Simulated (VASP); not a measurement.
OSZICAR of a VASP run on LiF (rock salt):

**OSZICAR**
```
       N       E                     dE             d eps       ncg     rms          rms(c)
DAV:   1     0.342531290779E+02    0.34253E+02   -0.67410E+03  1384   0.133E+03
DAV:   2    -0.900561443354E+01   -0.43259E+02   -0.42733E+02  1420   0.232E+02
DAV:   3    -0.100130762264E+02   -0.10075E+01   -0.10053E+01  1717   0.327E+01
DAV:   4    -0.100223478686E+02   -0.92716E-02   -0.92633E-02  1746   0.315E+00
DAV:   5    -0.100224418336E+02   -0.93965E-04   -0.93964E-04  1624   0.186E-01    0.420E+00
DAV:   6    -0.956847824791E+01    0.45396E+00   -0.20386E+00  1343   0.121E+01    0.127E+00
DAV:   7    -0.956711531888E+01    0.13629E-02   -0.32839E-02  1615   0.195E+00    0.815E-01
DAV:   8    -0.957000327177E+01   -0.28880E-02   -0.11727E-02  1565   0.149E+00    0.897E-02
DAV:   9    -0.957004901083E+01   -0.45739E-04   -0.10257E-03  1473   0.402E-01    0.422E-02
DAV:  10    -0.957007516103E+01   -0.26150E-04   -0.98911E-05  1427   0.111E-01    0.772E-03
DAV:  11    -0.957007501338E+01    0.14765E-06   -0.28348E-06  1652   0.237E-02
   1 F= -.72220906E+01 E0= -.72220906E+01  d E =-.722209E+01
```

Question: Which electronic solver shows in the log?

Answer: It is blocked Davidson (ALGO = Normal, or the opening steps of other solvers). The INCAR had ALGO = Normal.

Question: Can the final energy be trusted as converged?

Answer: The run converged. It stopped with EDIFF = 1E-6, NELM = 100, NSW = 40 and EDIFFG = -0.02 after 1 ionic step (PBEsol GGA, plane waves, VASP's PBE PAW potentials (set 64)).

The compound is LiF in the rock salt structure. This run relaxes the cell under an external pressure of 30 GPa (PSTRESS = 300), so the F on the last line is the enthalpy E + PV, -7.222 eV, while the energy itself is -9.570 eV.
